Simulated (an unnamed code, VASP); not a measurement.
# TiSe2: VASP beside the unnamed code

One calculation is typed for both programs; each brings its own data sets. How far apart do they land? Of the first pair: The structure shown is the start of the unnamed-code relaxation below; VASP solves that cell, so the two are compared at the walk's first step.

Calculated with the unnamed code; plane waves, with VASP 6.6.1 beside it; PBEsol.

## (1) The structure

The cell holds 3 atoms: 1 Ti and 2 Se. Its edges and angles: a = 3.500 Å, b = 3.500 Å, c = 29.927 Å, α = 90.0°, β = 90.0°, γ = 120.0°. Vacuum lies along c. The height across the vacuum is the one that the program set for its solve, not the one typed.

## (2) the unnamed code: relaxation, PBEsol

The unnamed code runs on its PAW soft_1 files.

The two programs are compared at the cell with which this relaxation starts, whose forces are those of its first step.

input.yaml reads:

```yaml
crystal:
  lattice:
    - [3.5, 0.0, 0.0]
    - [-1.75, 3.03109, 0.0]
    - [0.0, 0.0, 20.0]
  atoms:
    - { symbol: Ti, position: [0.0, 0.0, 0.5] }
    - { symbol: Se, position: [0.333333, 0.666667, 0.57659] }
    - { symbol: Se, position: [0.666667, 0.333333, 0.42341] }
  periodic: [true, true, false]
kpoints:
  mp_grid: { grid: [15, 15, 1] }
hamiltonian:
  xc: pbesol
  pseudopotentials: { kind: paw, paw: { folder: soft_1 }, xc_functional: pbe }
scf:
  occupations: { method: gaussian, width: 0.1 }
output:
  forces: true
  stress: true
  eigenvalues: true
relax:
  adjacent_minimum: "off"
  f_tol: 0.005
  max_steps: 80
  cell: { stress_2d_tol: 0.02 }
```

The run is started by

```console
$ dft run input.yaml --threads 4 --pin off --max-ram 16384MiB --backend cpu --events-out ev --progress --plain --runs-dir out
```

Numbers of over 12 decimals in the logs are rounded to 6 here.

Log:

```text
Warning: crystal.periodic: the lattice vector that does not repeat stood 0.000° off the slab's normal, 20.000 Å along it as the deck builds it. The run solves the slab on a vector along the normal, 29.927 Å long, with every atom where it was (on the deck's vector they left 16.94 Å outside them, and the widest stretch free of ions among them is 1.53 Å). A fractional position that the run reports is one of the run's ce [...]
Warning: the atoms were moved onto the symmetric positions of the space group found under crystal.symmetry.tolerance 1.0e-5 (fractional; no operation is sought that the atoms, as they stand in a round, miss by more than twice it, and no atom is moved by as much as it), and the run uses the moved positions. Before a round's move an operation carried an atom to 3.50e-6 Å from where it should land, the largest such dist [...]
[...]
Crystal: 3 atoms, lattice volume = 311.474 Å³
iter 1 solved again at ethr=1.70e-6 eV; its pass at ethr=3.10e-3 eV (dr2=7.47e-4 eV) is discarded
SCF iter   1: F=—  HF=-13325.675513 eV  |F-HF|=—  |Δ(HF+E_count)|=         —  Δρ=2.85e-4  dr2=7.42e-4  ethr=1.70e-6  ⟨swp⟩=2.3  Hψ=3672  notcnv=0
preconditioner: auto → LDOS  [metal: Δε(μ)=0.102 eV  Ē_g=7.215 eV  σ=0.100 eV  W_gap=0.46  n_scr=18 (ndim 8)  ℏωp=8.4 eV  f_vac=0.772  D(μ)=0.84/eV (n_scr^D=6)  β→1.0]
SCF iter   2: F=—  HF=-13325.675651 eV  |F-HF|=—  |Δ(HF+E_count)|=   1.38e-4  Δρ=4.78e-4  dr2=2.14e-3  ethr=1.69e-6  ⟨swp⟩=3.0  Hψ=1028  notcnv=0  recentre
SCF iter   3: F=—  HF=-13325.675428 eV  |F-HF|=—  |Δ(HF+E_count)|=   2.23e-4  Δρ=3.57e-5  dr2=1.04e-5  ethr=1.69e-6  ⟨swp⟩=2.5  Hψ=952  notcnv=0
SCF iter   4: F=—  HF=-13325.675475 eV  |F-HF|=—  |Δ(HF+E_count)|=   4.74e-5  Δρ=7.87e-6  dr2=4.43e-7  ethr=2.37e-8  ⟨swp⟩=3.1  Hψ=1187  notcnv=0
iter 5 did not close the SCF: its close was put off until two iterations running show no level that it waits for move by more than its bar (scf_convergence_deferred on its scf_iter line)
SCF iter   5: F=-13325.675475 eV  HF=-13325.675475 eV  |F-HF|=7.28e-8  |Δ(HF+E_count)|=   3.81e-9  Δρ=3.75e-6  dr2=5.03e-8  ethr=6.82e-10  ⟨swp⟩=11.2  Hψ=4198  notcnv=0
SCF iter   6: F=-13325.675475 eV  HF=-13325.675475 eV  |F-HF|=1.55e-8  |Δ(HF+E_count)|=   7.69e-8  Δρ=1.08e-6  dr2=5.89e-9  ethr=1.14e-10  ⟨swp⟩=2.9  Hψ=2651  notcnv=0
SCF 3 converged in 6 iterations: F = -13325.675475 eV  dr2 = 5.89e-9
relax step   3: F+E_penalty+E_count = -13325.67547530 eV  Δ(F+E_penalty+E_count) = -6.847e-4 eV  max|allowed force component| = 1.150e-2 eV/Å  Δτ_max = 0.0052 Å  P = -0.052 N/m  Ω = 311.474 Å³  energy of the carried Pulay correction = +1.687e-4 eV  fix = [c, alpha, beta]  reactions: c -0.000 N/m  (6 SCF iters, dr2 threshold 3.00e-7 eV, accepted)
[...]
relax step   4: F+E_penalty+E_count = -13325.67549813 eV  Δ(F+E_penalty+E_count) = -2.283e-5 eV  max|allowed force component| = 1.191e-4 eV/Å  Δτ_max = 0.0006 Å  P = +0.001 N/m  Ω = 311.273 Å³  energy of the carried Pulay correction = +1.743e-4 eV  fix = [c, alpha, beta]  reactions: c +0.000 N/m  (5 SCF iters, dr2 threshold 8.27e-9 eV, accepted)
[...]
relax step   5: F+E_penalty+E_count = -13325.67532149 eV  Δ(F+E_penalty+E_count) = +1.766e-4 eV  max|allowed force component| = 1.980e-4 eV/Å  Δτ_max = 0.0000 Å  P = +0.002 N/m  Ω = 311.273 Å³  fix = [c, alpha, beta]  reactions: c +0.000 N/m  stress off target by 2.06e-3 N/m on what of the cell is left free  SCF on the basis re-selected at this cell (its energy is not comparable with the rows above)  (7 SCF iters)
basis re-selected at this cell: Δ(F+E_penalty+E_count) = +1.766e-4 eV, ΔP = +0.001 N/m vs the last step (what re-selecting the basis moved, of the pressure what is left beyond the Pulay correction that the steps carried, after the strain that the cell walked since its last selection, with what the two solves' SCF thresholds leave and, on support functions, any second-order correction that the steps lacked; it is no m [...]
SCF converged after 7 iterations
Free energy (F): -13325.675321 eV
Harris-Foulkes:  -13325.675321 eV  (|F-HF|=3.27e-11)
Internal energy: -13325.671133 eV  (E = F + TS)
E sigma→0 (E₀):  -13325.673227 eV
Entropy (-TS):   -0.004188 eV (-1.396 meV/atom)
Fermi energy:    -5.335398 eV
--- Per-component energies (eV) ---
  E_band       = -1578.092636
  E_kinetic    = 501.822096
  E_local      = -104840.518004  (includes V_loc(G=0)·N_el)
  E_nonlocal   = -644.623448
  E_hartree    = 52140.924153
  E_xc         = -284.920885
  E_vxc        = -326.279910  (∫ρ·V_xc dr)
  E_paw        = -5188.893223  (= ΣΔE_a)
  E_vpaw       = -550.341007  (= ΣTr[D̂ρ^β])
  E_aug_tail   = -0.000789  (compensation charges beyond the density's cutoff)
  E_ewald      = 44988.382678
  E_core_change = 2.156288  (= ΣΔE_core)
  E_smearing   = -0.004188  (= −TS)
  E_closure    = -0.000000  (closes the sum)
  Σ components = -13325.675321   (vs F -13325.675321, Δ=0.00e0)
--- Forces (eV/Å), atoms counted from 1 ---
  atom   1  Ti     0.00000000     0.00000000     0.00000000
  atom   2  Se     0.00000000    -0.00000000     0.00019805
  atom   3  Se     0.00000000     0.00000000    -0.00019805
  max |Σ_I F_I| component: 4.63e-18 eV/Å
--- 2D stress c σ (N/m, compression-positive) ---
        0.002063       0.000000      -0.000000
        0.000000       0.002063      -0.000000
       -0.000000      -0.000000       0.000000
  P = ½ c Tr σ = 0.0021 N/m
--- Band table (eV; the first three rows and the last of 27) ---
  k-point 0: bands = ["-62.5493", "-52.5939", "-52.5939", "-52.5936", "-52.5936", "-52.5690", "-52.5690", "-52.5687", "-52.5687", "-52.5567", "-52.5564", "-38.9035", "-38.8710", "-38.8710", "-19.1501", "-18.1963", "-10.0080", "-7.4377", "-7.4377", "-6.8557", "-4.7918", "-4.7918", "-4.6580", "-4.6580", "-4.5224", "-1.5968", "-1.5968"]
  k-point 1: bands = ["-62.5489", "-52.5939", "-52.5938", "-52.5936", "-52.5935", "-52.5691", "-52.5691", "-52.5687", "-52.5687", "-52.5566", "-52.5563", "-38.9023", "-38.8760", "-38.8721", "-19.0988", "-18.1712", "-9.9450", "-7.7173", "-7.4236", "-6.6353", "-5.4065", "-5.1775", "-4.6676", "-4.3005", "-4.2193", "-1.8907", "-1.6515"]
  k-point 2: bands = ["-62.5477", "-52.5938", "-52.5936", "-52.5935", "-52.5932", "-52.5692", "-52.5691", "-52.5687", "-52.5687", "-52.5565", "-52.5562", "-38.8992", "-38.8898", "-38.8752", "-18.9494", "-18.0989", "-9.7619", "-8.1743", "-7.3906", "-6.4348", "-6.3068", "-5.5959", "-4.7484", "-3.9740", "-3.9716", "-2.3904", "-1.7678"]
  k-point 26: bands = ["-62.5386", "-52.5928", "-52.5923", "-52.5923", "-52.5919", "-52.5696", "-52.5696", "-52.5692", "-52.5688", "-52.5552", "-52.5552", "-38.9488", "-38.9488", "-38.8741", "-17.4317", "-17.4317", "-9.4164", "-9.4164", "-9.4020", "-8.1136", "-7.6407", "-7.6407", "-4.0358", "-3.7716", "-3.7716", "-2.2153", "-2.2153"]
--- Relaxed structure (4 steps of the walk, 4 accepted, 1 SCFs on fresh bases) ---
  F+E_penalty+E_count = -13325.67532149 eV   max|allowed force component| = 1.980e-4 eV/Å   (the final SCF, on the basis selected at the relaxed cell)
  cell:  # Å, volume = 311.2734 Å³
    - [3.465554, 0, 0]
    - [-1.732777, 3.001257, 0]
    - [0, 0, 29.927200]
  atoms:
    - { symbol: Ti, position: [0, 0, 0.334144] }
    - { symbol: Se, position: [0.333333, 0.666667, 0.385993] }
    - { symbol: Se, position: [0.666667, 0.333333, 0.282295] }
```

Wall time 36 s (4 threads of Arm Neoverse N1, shared host); peak memory 0.75 GiB.

The column dr2 measures how far the density is from self-consistency, as an energy; F and HF (Harris–Foulkes) agree once it is small.

## (3) VASP: single point, PBEsol, start cell, pair 1

The same cell, functional, mesh and smearing now go to VASP, with its own data sets.

Lines of VASP's logs that name or quote its potential files are left out.

INCAR reads:

```
SYSTEM = TiSe2
PREC = Accurate
ENCUT = 400
EDIFF = 1E-06
NELM = 120
ISMEAR = 0
SIGMA = 0.1
LREAL = .FALSE.
ALGO = Normal
GGA = PS
NBANDS = 18
LASPH = .TRUE.
LORBIT = 11
LWAVE = .FALSE.
LCHARG = .FALSE.
ISIF = 2
LDIPOL = .TRUE.
IDIPOL = 3
DIPOL = 0.5 0.5 0.334
LVHAR = .TRUE.
GGA_COMPAT = .FALSE.
NELMDL = -8
KPAR = 2
```

POSCAR reads:

```
TiSe2
1.0
    3.5000010000      0.0000000000      0.0000000000
   -1.7500000000      3.0310890000      0.0000000000
    0.0000000000      0.0000000000     29.9272000000
Ti Se
1 2
Direct
    0.0000000000      0.0000000000      0.3341441899
    0.3333332381      0.6666666667      0.3853283969
    0.6666664762      0.3333333333      0.2829599829
```

KPOINTS reads:

```
Automatic mesh
0
Gamma
15 15 1
0 0 0
```

Potentials, in the order of the species: Ti_sv and Se (PBE family, release 64).

The run is started by

```console
$ mpirun -np 2 vasp_std
```

Log:

```text
[banner, memory and clock lines left out]
running    2 mpi-ranks, on    1 nodes
 distrk:  each k-point on    1 cores,    2 groups
 distr:  one band on    1 cores,    1 groups

 POSCAR found type information on POSCAR TiSe
 POSCAR found :  2 types and       3 ions
|                                                                             |
|               ----> ADVICE to this user running VASP <----                  |
|                                                                             |
|     You enforced a specific xc type in the INCAR file but a different       |
|     [... a line on the potential file left out ...]
|     I HOPE YOU KNOW WHAT YOU ARE DOING!                                     |
|                                                                             |

 LDA part: xc-table for (Slater+PW92), standard interpolation
 POSCAR, INCAR and KPOINTS ok, starting setup
 FFT: planning ... GRIDC
 FFT: planning ... GRID_SOFT
 FFT: planning ... GRID
 WAVECAR not read
 entering main loop
       N       E                     dE             d eps       ncg     rms          rms(c)
DAV:   1     0.155586734271E+03    0.15559E+03   -0.95772E+03  1204   0.819E+02
DAV:   2     0.466210484698E+00   -0.15512E+03   -0.15189E+03  1316   0.228E+02
DAV:   3    -0.215017497730E+02   -0.21968E+02   -0.21818E+02  1702   0.781E+01
DAV:   4    -0.224193362276E+02   -0.91759E+00   -0.91560E+00  1374   0.153E+01
DAV:   5    -0.224835029978E+02   -0.64167E-01   -0.64155E-01  1506   0.312E+00
DAV:   6    -0.224841267201E+02   -0.62372E-03   -0.62367E-03  1406   0.372E-01
DAV:   7    -0.224841475941E+02   -0.20874E-04   -0.20874E-04  1494   0.549E-02
DAV:   8    -0.224841477499E+02   -0.15574E-06   -0.15570E-06  1374   0.587E-03    0.127E+01
DAV:   9    -0.207902381983E+02    0.16939E+01   -0.30702E+01  1152   0.437E+01    0.107E+01
DAV:  10    -0.199154950445E+02    0.87474E+00   -0.24458E+01  1276   0.350E+01    0.570E+00
DAV:  11    -0.193959527111E+02    0.51954E+00   -0.37333E+00  1060   0.155E+01    0.156E+00
DAV:  12    -0.193754331859E+02    0.20520E-01   -0.14845E-01  1098   0.316E+00    0.776E-01
DAV:  13    -0.193695010275E+02    0.59322E-02   -0.22842E-02  1206   0.106E+00    0.309E-01
DAV:  14    -0.193682473529E+02    0.12537E-02   -0.26272E-03  1300   0.399E-01    0.861E-02
[...]
DAV:  20    -0.193687794003E+02   -0.12904E-03   -0.15675E-05  1160   0.261E-02    0.660E-03
DAV:  21    -0.193687937608E+02   -0.14360E-04   -0.29924E-06  1088   0.961E-03    0.364E-03
DAV:  22    -0.193688365172E+02   -0.42756E-04   -0.13921E-06   968   0.683E-03    0.163E-03
DAV:  23    -0.193688447192E+02   -0.82020E-05   -0.66304E-07   924   0.463E-03    0.191E-03
DAV:  24    -0.193688588479E+02   -0.14129E-04   -0.10918E-06   886   0.637E-03    0.120E-03
DAV:  25    -0.193688609224E+02   -0.20745E-05   -0.71811E-08   814   0.143E-03    0.910E-04
DAV:  26    -0.193688637016E+02   -0.27792E-05   -0.14276E-07   808   0.184E-03    0.174E-04
DAV:  27    -0.193688646057E+02   -0.90406E-06   -0.13394E-08   640   0.601E-04
   1 F= -.19368865E+02 E0= -.19366689E+02  d E =-.435157E-02
```

From OUTCAR (step 3):

```text
ion  position               nearest neighbor table
   1  0.000  0.000  0.334-   2 2.54   3 2.54   2 2.54   3 2.54   3 2.54   2 2.54
   2  0.333  0.667  0.385-   1 2.54   1 2.54   1 2.54
   3  0.667  0.333  0.283-   1 2.54   1 2.54   1 2.54

  LATTYP: Found a hexagonal cell.
 ALAT       =     3.5000010000
 C/A-ratio  =     8.5506261284

 Subroutine GETGRP returns: Found 12 space group operations
 (whereof  6 operations were pure point group operations)

The static configuration has the point symmetry C_3v.
 The point group associated with its full space group is D_3d.

 Found     27 irreducible k-points:

   k-points           NKPTS =     27   k-points in BZ     NKDIM =     27   number of bands    NBANDS=     18

   dimension x,y,z NGX =    24 NGY =   24 NGZ =  196
   dimension x,y,z NGXF=    48 NGYF=   48 NGZF=  392

   ENCUT  =  400.0 eV  29.40 Ry    5.42 a.u.   5.71  5.71 48.80*2*pi/ulx,y,z

   NELECT =      24.0000    total number of electrons

 k-points in reciprocal lattice and weights: Automatic mesh
   0.00000000  0.00000000  0.00000000       0.004
   0.06666667 -0.00000000  0.00000000       0.027
   0.13333333 -0.00000000  0.00000000       0.027
   0.20000000 -0.00000000  0.00000000       0.027
   0.26666667 -0.00000000  0.00000000       0.027
   0.33333333  0.00000000  0.00000000       0.027
   0.40000000 -0.00000000  0.00000000       0.027
   0.46666667  0.00000000  0.00000000       0.027
   0.06666667  0.06666667  0.00000000       0.027
[...]
0.33333333  0.26666667  0.00000000       0.053
   0.33333333  0.33333333  0.00000000       0.009

 dipolmoment           0.000000      0.000000      0.000009 electrons x Angstroem

 average (electrostatic) potential at core
       1 -84.6812       2 -61.0623       3 -61.0623

 E-fermi :  -3.3146

 k-point     1 :       0.0000    0.0000    0.0000
  band No.  band energies     occupation
    ...
      6     -16.0917      2.00000
      7      -7.9146      2.00000
      8      -5.5300      2.00000
      9      -5.5300      2.00000
     10      -4.7392      2.00000
     11      -2.8405      0.00000
     12      -2.8405      0.00000
     13      -2.7461      0.00000
     14      -2.7461      0.00000
     15      -2.4732      0.00000
    ...

 k-point     2 :       0.0667   -0.0000    0.0000
  band No.  band energies     occupation
    ...
      7      -7.8539      2.00000
      8      -5.7719      2.00000
      9      -5.5153      2.00000
     10      -4.5480      2.00000
     11      -3.4604      1.96079
     12      -3.2386      0.28266
     13      -2.6830      0.00000
     14      -2.3742      0.00000
     15      -2.2251      0.00000
     16       0.0814      0.00000
    ...

 k-point     3 :       0.1333   -0.0000    0.0000
  band No.  band energies     occupation
    ...
      8      -6.2041      2.00000
      9      -5.4797      2.00000
     10      -4.4171      2.00000
     11      -4.2726      2.00000
     12      -3.6540      2.00000
     13      -2.7566      0.00000
     14      -2.0434      0.00000
     15      -1.9802      0.00000
     16      -0.4152      0.00000
     17       0.1998      0.00000
    ...

  Total       -0.4235801     -0.4235799      0.1711056     -0.0000001      0.0000000      0.0000000
  in kB       -2.1375348     -2.1375337      0.8634594     -0.0000004      0.0000000      0.0000000
  external PRESSURE =      -1.1372030 kB  Pullay stress =       0.0000000 kB

  energy-cutoff  :      400.00
  volume of cell :      317.49
      direct lattice vectors                 reciprocal lattice vectors
     3.500001000  0.000000000  0.000000000     0.285714204  0.164957168  0.000000000
    -1.750000000  3.031089000  0.000000000     0.000000000  0.329914430  0.000000000
     0.000000000  0.000000000 29.927200000     0.000000000  0.000000000  0.033414419

 POSITION                                       TOTAL-FORCE (eV/Angst)
 -----------------------------------------------------------------------------------
      0.00000      0.00000     10.00000        -0.000000      0.000000      0.000000
     -0.00000      2.02073     11.53180         0.000000     -0.000000      0.085861
      1.75000      1.01036      8.46820         0.000000      0.000000     -0.085861
 -----------------------------------------------------------------------------------
    total drift:                                0.000333     -0.000000      0.000141

  FREE ENERGIE OF THE ION-ELECTRON SYSTEM (eV)
  ---------------------------------------------------
  free  energy   TOTEN  =       -19.3688646057 eV

  energy  without entropy=      -19.3645130336  energy(sigma->0) =      -19.36668882

 vacuum level on the upper side and lower side of the slab         2.045         2.045

 total charge
# of ion       s       p       d       tot
------------------------------------------
    1        2.185   6.172   1.845  10.203
    2        1.473   2.360   0.035   3.867
    3        1.473   2.360   0.035   3.867
--------------------------------------------------
tot          5.131  10.892   1.914  17.937

[... 3 further parts left out ...]
```

This run has no spin polarisation, so a moment on Ti, if there is one, isn't seen.

## (4) Comparison

Known differences besides the potentials themselves: the unnamed code cuts the interaction across the vacuum, VASP repeats the sheet with a dipole correction (LDIPOL); the data sets hold 44 valence electrons in the unnamed code (on its PAW soft_1 files) and 24 in VASP; the unnamed code makes its cores anew for this functional, VASP keeps those of its PBE data sets; the unnamed code takes its cutoff from its data sets, VASP runs at 400 eV. Total energies have different zeros and are not compared.

Forces (eV/Å; atoms numbered as in POSCAR):

```csv
atom,"unnamed code x, y, z","VASP x, y, z"
Ti1,"0.000, 0.000, 0.000","0.000, 0.000, 0.000"
Se2,"0.000, 0.000, 0.052","0.000, 0.000, 0.086"
Se3,"0.000, 0.000, -0.052","0.000, 0.000, -0.086"
```

The forces differ by 16 meV/Å r.m.s., which is 39.3 % of the r.m.s. force of 0.040 eV/Å (both taken over all components). Where the cell holds vacuum, a pressure given here is an average over it and none of the material.

## (5) the unnamed code: relaxation, PBEsol

This run makes the geometry at which the two programs are then compared.

The structure compared here is the end of the unnamed-code relaxation.

This is the run of step 2 again, met here at its other cell.

(Part 1 of 2 ends here.)

[Lines on the potential files, build, host, timing and source positions are cut from VASP's logs without a mark.]

[Logs are printed without paths, hosts, clocks, repeated set-up lines and the standing remarks that a program may print on its own settings, such as how far it seeks lower states.]

[Hosts, paths, dates, database ids (printed as entryN), source tags and the programs' standing remarks are cut or masked in the printed files.]

[VASP runs that did not converge can be left out without a line of their own.]
